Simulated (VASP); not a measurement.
# Adsorption sites of CO on Mo(110), part 5 of 9

Aim: adsorption energies of CO on the high-symmetry sites of Mo(110), at a coverage of 1/4.

VASP 6.6.1, plane waves and PAW; the level of theory is named at each step.

So far. Step 5 (The free molecule): Energy at zero smearing: -14.45497 eV. Step 6 (Relaxing the adsorbate, site ontop): The run ended after 34 ionic steps, 0.319 eV below its first step, once the forces on the free atoms met EDIFFG = -0.03.

## 7. Potential and states with the adsorbate, site ontop

Level of this step: RPBE, no spin polarisation; plane waves and PAW (Mo, C, O) (VASP).

A static run like the clean slab's shows how the vacuum level shifts, by charge transfer, by any dipole of the adsorbate and by the slab's own rearrangement.

File INCAR:

```
SYSTEM = Mo12CO
PREC = Normal
ENCUT = 440
EDIFF = 1E-06
NELM = 120
ISMEAR = 1
SIGMA = 0.15
LREAL = Auto
ALGO = Fast
GGA = RP
NBANDS = 55
LASPH = .TRUE.
LORBIT = 11
LWAVE = .FALSE.
LCHARG = .FALSE.
KPAR = 2
NCORE = 2
IDIPOL = 3
LDIPOL = .TRUE.
DIPOL = 0.5 0.5 0.532
LVHAR = .TRUE.
LVACPOTAV = .TRUE.
NEDOS = 1500
```

File POSCAR:

```
Mo12CO
1.0
    6.3286272748      0.0000000000      0.0000000000
    3.1643136374      4.4750152616      0.0000000000
    0.0000000000      0.0000000000     19.4750152616
Mo C O
12 1 1
Selective dynamics
Direct
    0.0000000000      0.0000000000      0.3851088100  F F F
    0.5000000000      0.0000000000      0.3851088100  F F F
    0.0000000000      0.5000000000      0.3851088100  F F F
    0.5000000000      0.5000000000      0.3851088100  F F F
    0.7512859579      0.4974280842      0.4966334842  T T T
    0.2487140421      0.5025719158      0.4966334842  T T T
    0.7471496528      0.0000000000      0.4940948238  T T T
    0.2528503472      0.0000000000      0.4940948238  T T T
    0.0000000000      0.0000000000      0.6108915441  T T T
    0.5000000000      0.0000000000      0.6051427463  T T T
    0.0000000000      0.5000000000      0.6071769360  T T T
    0.5000000000      0.5000000000      0.6071769360  T T T
    0.0000000000      0.0000000000      0.7154385924  T T T
    0.0000000000      0.0000000000      0.7757077052  T T T
```

File KPOINTS:

```
Automatic mesh
0
Gamma
5 5 1
0 0 0
```

PAW data sets: Mo, C and O (PBE family, release 64).

Launch:

```
> mpirun -np 4 vasp_std
```

Output:

```text
[... set-up lines as in an earlier step ...]
 entering main loop
       N       E                     dE             d eps       ncg     rms          rms(c)
DAV:   1     0.423195998591E+03    0.42320E+03   -0.28968E+04   998   0.105E+03
DAV:   2    -0.812394808137E+02   -0.50444E+03   -0.47688E+03  1296   0.238E+02
DAV:   3    -0.137200471086E+03   -0.55961E+02   -0.53467E+02  1301   0.767E+01
DAV:   4    -0.141099778867E+03   -0.38993E+01   -0.38295E+01  1596   0.186E+01
DAV:   5    -0.141248040053E+03   -0.14826E+00   -0.14688E+00  1516   0.354E+00    0.422E+01
RMM:   6    -0.137027270517E+03    0.42208E+01   -0.34999E+01  1237   0.170E+01    0.194E+01
RMM:   7    -0.199738134920E+03   -0.62711E+02   -0.18519E+02  1649   0.263E+01    0.305E+01
RMM:   8    -0.133609784426E+03    0.66128E+02   -0.62229E+01  1343   0.187E+01    0.116E+01
RMM:   9    -0.130560908703E+03    0.30489E+01   -0.11794E+01  1211   0.993E+00    0.401E+00
RMM:  10    -0.130807256730E+03   -0.24635E+00   -0.51645E+00  1558   0.489E+00    0.326E+00
RMM:  11    -0.130876478177E+03   -0.69221E-01   -0.85396E-01  1267   0.275E+00    0.231E+00
RMM:  12    -0.130814328459E+03    0.62150E-01   -0.72580E-01  1391   0.212E+00    0.195E+00
RMM:  13    -0.130742245485E+03    0.72083E-01   -0.19764E-01  1374   0.126E+00    0.924E-01
RMM:  14    -0.130734582515E+03    0.76630E-02   -0.18146E-01  1482   0.916E-01    0.573E-01
RMM:  15    -0.130727797980E+03    0.67845E-02   -0.36599E-02  1300   0.581E-01    0.255E-01
RMM:  16    -0.130727821706E+03   -0.23726E-04   -0.22167E-02  1582   0.314E-01    0.229E-01
RMM:  17    -0.130725756099E+03    0.20656E-02   -0.58131E-03  1396   0.207E-01    0.128E-01
RMM:  18    -0.130724427931E+03    0.13282E-02   -0.32695E-03  1461   0.137E-01    0.775E-02
RMM:  19    -0.130723784162E+03    0.64377E-03   -0.11920E-03  1515   0.737E-02    0.709E-02
RMM:  20    -0.130723444024E+03    0.34014E-03   -0.55871E-04  1430   0.583E-02    0.580E-02
RMM:  21    -0.130723374158E+03    0.69866E-04   -0.19771E-04  1424   0.353E-02    0.391E-02
RMM:  22    -0.130723383144E+03   -0.89858E-05   -0.12645E-04  1420   0.269E-02    0.170E-02
RMM:  23    -0.130723462745E+03   -0.79601E-04   -0.96601E-05  1459   0.230E-02    0.158E-02
RMM:  24    -0.130723500684E+03   -0.37939E-04   -0.37961E-05  1404   0.129E-02    0.753E-03
RMM:  25    -0.130723570998E+03   -0.70313E-04   -0.48117E-05  1422   0.147E-02    0.783E-03
RMM:  26    -0.130723585144E+03   -0.14147E-04   -0.68621E-06  1075   0.652E-03    0.530E-03
RMM:  27    -0.130723631711E+03   -0.46567E-04   -0.48035E-06   929   0.521E-03    0.342E-03
RMM:  28    -0.130723666450E+03   -0.34740E-04   -0.49291E-06  1002   0.481E-03    0.270E-03
RMM:  29    -0.130723676345E+03   -0.98949E-05   -0.82178E-07   773   0.268E-03    0.246E-03
RMM:  30    -0.130723684637E+03   -0.82912E-05   -0.64571E-07   771   0.215E-03    0.169E-03
RMM:  31    -0.130723687632E+03   -0.29952E-05   -0.62347E-07   754   0.209E-03    0.118E-03
RMM:  32    -0.130723688136E+03   -0.50471E-06   -0.17840E-07   622   0.125E-03
 [... a notice as in an earlier step ...]

   1 F= -.13072369E+03 E0= -.13072201E+03  d E =-.502910E-02
```

Elapsed: 47 s, on 4 MPI ranks of Intel Xeon 6975P-C (Granite Rapids), shared host; peak memory 0.98 GiB.

Parts of OUTCAR (step 7):

```text
   NELECT =      82.0000    total number of electrons

 dipolmoment           0.000000      0.000000      0.151917 electrons x Angstroem

 E-fermi :  -0.5496

 k-point     1 :       0.0000    0.0000    0.0000
  band No.  band energies     occupation
    ...
     32      -1.5781      2.00000
     33      -1.3840      2.00000
     34      -1.3022      2.00000
     35      -0.8638      2.01163
     36      -0.5861      1.39881
     37      -0.4608      0.16691
     38      -0.3065     -0.04422
     39      -0.2951     -0.03739
     40       0.3968     -0.00000
     41       0.6309     -0.00000
    ...

  Total       -9.8975478    -10.6746593     -0.1913587      0.0000000      0.0000000      0.0000000
  in kB      -28.7512243    -31.0086428     -0.5558748      0.0000000      0.0000000      0.0000000
  external PRESSURE =     -20.1052473 kB  Pullay stress =       0.0000000 kB

 POSITION                                       TOTAL-FORCE (eV/Angst)
 -----------------------------------------------------------------------------------
      0.00000      0.00000      7.50000         0.000000      0.000000      0.094857
      3.16431      0.00000      7.50000         0.000000      0.000000      0.141871
      1.58216      2.23751      7.50000         0.000000      0.000000     -0.118873
      4.74647      2.23751      7.50000         0.000000      0.000000     -0.118873
      6.32863      2.22600      9.67194         0.000000     -0.003386      0.007438
      3.16431      2.24902      9.67194        -0.000000      0.003386      0.007438
      4.72843      0.00000      9.62250         0.001215      0.000000      0.002053
      1.60020      0.00000      9.62250        -0.001215      0.000000      0.002053
      0.00000      0.00000     11.89712         0.000000      0.000000     -0.007594
      3.16431      0.00000     11.78516         0.000000      0.000000     -0.032153
      1.58216      2.23751     11.82478        -0.000000      0.000000      0.009699
      4.74647      2.23751     11.82478         0.000000      0.000000      0.009699
      0.00000      0.00000     13.93318         0.000000      0.000000      0.007931
      0.00000      0.00000     15.10692         0.000000      0.000000     -0.005546
 -----------------------------------------------------------------------------------
    total drift:                               -0.000076     -0.000106     -0.014641

  FREE ENERGIE OF THE ION-ELECTRON SYSTEM (eV)
  ---------------------------------------------------
  free  energy   TOTEN  =      -130.7236881364 eV

  energy  without entropy=     -130.7186590368  energy(sigma->0) =     -130.72201177

 vacuum level on the upper side and lower side of the slab         4.932         3.960

[... 7 parts as in an earlier step ...]

[... 10 further parts left out ...]
```

Numbers from this step:

```
electronic steps                           : 32
Fermi energy                               : -0.5496 eV
dipole moment                              : 0, 0, 0.1519 e·Å
vacuum levels                              : 4.932, 3.96 eV
work functions of the upper and lower face : 5.482, 4.510 eV
```

Zero at the Fermi level. Table of planar average of the electrostatic potential by height:

| height (Å) | planar average of the electrostatic potential (eV) |
| --- | --- |
| 0.0 | 5.48 |
| 0.5 | 5.16 |
| 1.0 | 4.51 |
| 1.5 | 4.51 |
| 2.0 | 4.51 |
| 2.5 | 4.51 |
| 3.0 | 4.51 |
| 3.5 | 4.51 |
| 4.0 | 4.50 |
| 4.5 | 4.46 |
| 5.0 | 4.34 |
| 5.5 | 3.96 |
| 6.0 | 2.75 |
| 6.5 | -1.05 |
| 7.0 | -7.28 |
| 7.5 | -10.6 |
| 8.0 | -7.46 |
| 8.5 | -2.99 |
| 9.0 | -6.02 |
| 9.5 | -10.8 |
| 10.0 | -9.31 |
| 10.5 | -3.73 |
| 11.0 | -3.78 |
| 11.5 | -9.06 |
| 12.0 | -10.1 |
| 12.5 | -5.17 |
| 13.0 | 0.715 |
| 13.5 | 1.83 |
| 14.0 | 1.45 |
| 14.5 | 3.03 |
| 15.0 | 2.37 |
| 15.5 | 3.80 |
| 16.0 | 5.27 |
| 16.5 | 5.45 |
| 17.0 | 5.48 |
| 17.5 | 5.48 |
| 18.0 | 5.48 |
| 18.5 | 5.48 |
| 19.0 | 5.48 |

Density of states in the PAW spheres, an atom over height of the layer and energy from the Fermi level.

Ten even steps from '0' (0.00 states/eV) to '9' (4.44 states/eV), each cell a mean:
```
2112100
2112100
2112200
2112200
2112300
2112200
2112200
2222200
3453300
1331100
1222100
2332100
1331100
1220000
0000000
0000000
0000149
0000124
0000000
0000000
0000000
0000000
```
Columns: height of the layer (Å) from 7.5 to 15.1 (not evenly spaced); rows upwards: energy from the Fermi level (eV) from -7.9 to 0.5.

Force by atom:

| atom | x (eV/Å) | y (eV/Å) | z (eV/Å) | size |
| --- | --- | --- | --- | --- |
| Mo1 | 0.000 | 0.000 | 0.095 | 0.095 |
| Mo2 | 0.000 | 0.000 | 0.142 | 0.142 |
| Mo3 | 0.000 | 0.000 | -0.119 | 0.119 |
| Mo4 | 0.000 | 0.000 | -0.119 | 0.119 |
| Mo5 | 0.000 | -0.003 | 0.007 | 0.008 |
| Mo6 | 0.000 | 0.003 | 0.007 | 0.008 |
| Mo7 | 0.001 | 0.000 | 0.002 | 0.002 |
| Mo8 | -0.001 | 0.000 | 0.002 | 0.002 |
| Mo9 | 0.000 | 0.000 | -0.008 | 0.008 |
| Mo10 | 0.000 | 0.000 | -0.032 | 0.032 |
| Mo11 | 0.000 | 0.000 | 0.010 | 0.010 |
| Mo12 | 0.000 | 0.000 | 0.010 | 0.010 |
| C13 | 0.000 | 0.000 | 0.008 | 0.008 |
| O14 | 0.000 | 0.000 | -0.006 | 0.006 |

The map of layer states is cut here 0.5 eV above the Fermi level, so it leaves out the states above that.

At the end the adsorbate's closest contact with the slab is C-Mo at 2.04 Å, nearly straight above the slab's atom, and its lowest atom lies 2.04 Å above the highest atom of the slab.

The vacuum level lies 5.48 eV above the Fermi level at the upper face; the two faces differ by 0.97 eV, the step that the slab's dipole of 0.152 e·Å makes.

VASP counts the dipole in electrons times Å, so a positive number points the physical dipole along −c.

The program warns that it found no field-free vacuum at its default tolerance, so these levels carry more doubt.

On this mesh the fine structure of the density of states is sampling noise, and high empty states may be cut by the number of bands.

## 8. Relaxing the adsorbate, site shortbridge

File INCAR:

```
SYSTEM = Mo12CO
PREC = Normal
ENCUT = 440
EDIFF = 1E-05
NELM = 120
ISMEAR = 1
SIGMA = 0.15
LREAL = Auto
ALGO = Fast
GGA = RP
NBANDS = 55
LASPH = .TRUE.
LORBIT = 11
LWAVE = .FALSE.
LCHARG = .FALSE.
KPAR = 2
NCORE = 2
IBRION = 2
NSW = 50
ISIF = 2
EDIFFG = -0.03
POTIM = 0.4
MAXMIX = 40
IDIPOL = 3
LDIPOL = .TRUE.
DIPOL = 0.5 0.5 0.526
```

File POSCAR:

```
Mo12CO
1.0
    6.3286272748      0.0000000000      0.0000000000
    3.1643136374      4.4750152616      0.0000000000
    0.0000000000      0.0000000000     19.4750152616
Mo C O
12 1 1
Selective dynamics
Direct
    0.0000000000      0.0000000000      0.3851088100  F F F
    0.5000000000      0.0000000000      0.3851088100  F F F
    0.0000000000      0.5000000000      0.3851088100  F F F
    0.5000000000      0.5000000000      0.3851088100  F F F
    0.7500000000      0.5000000000      0.4955925700  T T T
    0.2500000000      0.5000000000      0.4955925700  T T T
    0.7500000000      0.0000000000      0.4955925700  T T T
    0.2500000000      0.0000000000      0.4955925700  T T T
    0.0000000000      0.0000000000      0.6059095700  T T T
    0.5000000000      0.0000000000      0.6059095700  T T T
    0.0000000000      0.5000000000      0.6059095700  T T T
    0.5000000000      0.5000000000      0.6059095700  T T T
    1.0000000000      0.2500000000      0.6777965500  T T T
    1.0000000000      0.2500000000      0.7368465700  T T T
```

KPOINTS is that of step 7.

Launch:

```
> mpirun -np 4 vasp_std
```

Output:

```text
[... set-up lines as in an earlier step ...]
 entering main loop
       N       E                     dE             d eps       ncg     rms          rms(c)
DAV:   1     0.440333334005E+03    0.44033E+03   -0.29085E+04  1446   0.104E+03
DAV:   2    -0.788326091070E+02   -0.51917E+03   -0.48680E+03  1918   0.243E+02
DAV:   3    -0.137207684291E+03   -0.58375E+02   -0.55431E+02  1897   0.789E+01
DAV:   4    -0.141322223007E+03   -0.41145E+01   -0.40351E+01  2316   0.189E+01
[...]
RMM:  27    -0.129630368592E+03   -0.37926E-04   -0.52518E-06   830   0.589E-03    0.534E-03
RMM:  28    -0.129630385764E+03   -0.17172E-04   -0.22199E-06   679   0.425E-03    0.206E-03
RMM:  29    -0.129630394779E+03   -0.90155E-05   -0.13995E-06   577   0.357E-03
   1 F= -.12963039E+03 E0= -.12962647E+03  d E =-.129630E+03
[... from here on, the cycles between the ionic steps are left out ...]
   2 F= -.12893218E+03 E0= -.12892706E+03  d E =0.698216E+00
   4 F= -.13023174E+03 E0= -.13023000E+03  d E =-.287273E+00
   7 F= -.13034685E+03 E0= -.13034445E+03  d E =-.492685E-01
  10 F= -.13041406E+03 E0= -.13041205E+03  d E =-.672052E-01
  13 F= -.13047271E+03 E0= -.13047225E+03  d E =-.586505E-01
  16 F= -.13048841E+03 E0= -.13048882E+03  d E =-.825753E-02
  19 F= -.13049664E+03 E0= -.13049725E+03  d E =-.219857E-02
  22 F= -.13051690E+03 E0= -.13051756E+03  d E =-.224607E-01
  25 F= -.13052588E+03 E0= -.13052670E+03  d E =-.618078E-02
  28 F= -.13053128E+03 E0= -.13053232E+03  d E =-.192326E-02
  31 F= -.13053539E+03 E0= -.13053627E+03  d E =-.546373E-03
  34 F= -.13053643E+03 E0= -.13053717E+03  d E =-.884801E-03
  37 F= -.13053654E+03 E0= -.13053726E+03  d E =-.102869E-03
  38 F= -.13053668E+03 E0= -.13053738E+03  d E =-.140702E-03
  39 F= -.13053679E+03 E0= -.13053747E+03  d E =-.250599E-03
[...]
reached required accuracy - stopping structural energy minimisation
```

Run time: 9.8 min. Hardware: 4 MPI ranks; peak memory 1.1 GiB; 39 min of CPU time.

From OUTCAR (step 8):

```text
  Total       -9.6546009     -9.3474920     -0.3593805     -0.1799144      0.0000000      0.0000000
  in kB      -28.0454918    -27.1533762     -1.0439586     -0.5226304      0.0000000      0.0000000
  external PRESSURE =     -18.7476089 kB  Pullay stress =       0.0000000 kB

 POSITION                                       TOTAL-FORCE (eV/Angst)
 -----------------------------------------------------------------------------------
      0.00000      0.00000      7.50000         0.041519     -0.064260     -0.014935
      3.16431      0.00000      7.50000         0.082431      0.087189      0.034076
      1.58216      2.23751      7.50000        -0.041519      0.064260     -0.014935
      4.74647      2.23751      7.50000        -0.082431     -0.087189      0.034076
      6.32186      2.23106      9.64527         0.005084      0.000974      0.004178
      3.17294      2.24765      9.63874        -0.004271      0.004990      0.000848
      7.90216      4.46487      9.63874         0.004271     -0.004990      0.000848
      1.58892      0.00644      9.64527        -0.005084     -0.000974      0.004178
      9.48019      4.46541     11.85567        -0.003505     -0.016858     -0.013605
      6.33148      4.44816     11.79275        -0.017158      0.004471      0.003218
      1.59491      2.24711     11.85567         0.003505      0.016858     -0.013605
      4.74362      2.26436     11.79275         0.017158     -0.004471      0.003218
      0.79108      1.11875     13.55950         0.000000      0.000000     -0.014233
      0.79108      1.11875     14.75135         0.000000      0.000000     -0.013328
 -----------------------------------------------------------------------------------
    total drift:                               -0.000003     -0.000000     -0.029230

  FREE ENERGIE OF THE ION-ELECTRON SYSTEM (eV)
  ---------------------------------------------------
  free  energy   TOTEN  =      -130.5367885924 eV

  energy  without entropy=     -130.5388242997  energy(sigma->0) =     -130.53746716

[... 2 parts as in an earlier step ...]

[... 2 further parts left out ...]
[key lines of the parts left out:]
E-fermi :  -0.6175
```

The run keeps the 2 symmetry operations of its start, so it cannot find a distortion of lower symmetry.

Relaxation path (22 of 39):

| step | energy less that of the first step (eV) | largest force (eV/Å) |
| --- | --- | --- |
| 1 | 0.0000 | 6.4473 |
| 3 | -0.3141 | 5.1816 |
| 5 | -0.6672 | 1.0293 |
| 6 | -0.7165 | 2.4673 |
| 8 | -0.7412 | 1.9919 |
| 10 | -0.7837 | 0.8784 |
| 12 | -0.8140 | 0.5997 |
| 14 | -0.8368 | 1.9389 |
| 15 | -0.8498 | 1.3464 |
| 17 | -0.8631 | 0.5343 |
| 19 | -0.8662 | 0.3640 |
| 21 | -0.8811 | 0.2047 |
| 23 | -0.8887 | 0.6667 |
| 25 | -0.8955 | 0.2206 |
| 26 | -0.8990 | 0.3627 |
| 28 | -0.9009 | 0.1525 |
| 30 | -0.9044 | 0.2017 |
| 32 | -0.9052 | 0.1366 |
| 34 | -0.9060 | 0.0823 |
| 35 | -0.9060 | 0.0785 |
| 37 | -0.9061 | 0.0755 |
| 39 | -0.9064 | 0.0219 |

The atoms that moved most (Å):

| atom | dx | dy | dz | length |
| --- | --- | --- | --- | --- |
| O14 | 0.000 | 0.000 | 0.401 | 0.401 |
| C13 | 0.000 | 0.000 | 0.359 | 0.359 |
| Mo11 | 0.013 | 0.010 | 0.056 | 0.058 |
| Mo9 | -0.013 | -0.010 | 0.056 | 0.058 |
| Mo10 | 0.003 | -0.027 | -0.007 | 0.028 |
| Mo12 | -0.003 | 0.027 | -0.007 | 0.028 |
| Mo6 | 0.009 | 0.010 | -0.013 | 0.019 |
| Mo7 | -0.009 | -0.010 | -0.013 | 0.019 |

Final coordinates:

```
Mo C O
1.0
     6.32863    0.00000    0.00000
     3.16431    4.47502    0.00000
     0.00000    0.00000   19.47502
Mo C O
12 1 1
Direct
  0.00000 0.00000 0.38511
  0.50000 0.00000 0.38511
  0.00000 0.50000 0.38511
  0.50000 0.50000 0.38511
  0.74965 0.49856 0.49526
  0.25023 0.50227 0.49493
  0.74977 0.99773 0.49493
  0.25035 0.00144 0.49526
  0.99906 0.99785 0.60876
  0.50345 0.99400 0.60553
  0.00094 0.50215 0.60876
  0.49655 0.50600 0.60553
  0.00000 0.25000 0.69625
  0.00000 0.25000 0.75745
```

The run ended after 39 ionic steps, 0.906 eV below its first step, once the forces on the free atoms met EDIFFG = -0.03.

(Continued in part 6 of 9.)

[Lines on the potential files, build, host, timing and source positions are cut from VASP's logs without a mark.]

[Logs are printed without paths, hosts, clocks, repeated set-up lines and the standing remarks that a program may print on its own settings, such as how far it seeks lower states.]

[Hosts, paths, dates, database ids (printed as entryN), source tags and the programs' standing remarks are cut or masked in the printed files.]

[Runs that stopped without an error message from VASP are left out.]

[In band tables of VASP the shares of atoms and orbitals are scaled to a sum of 1 inside the atoms' spheres.]
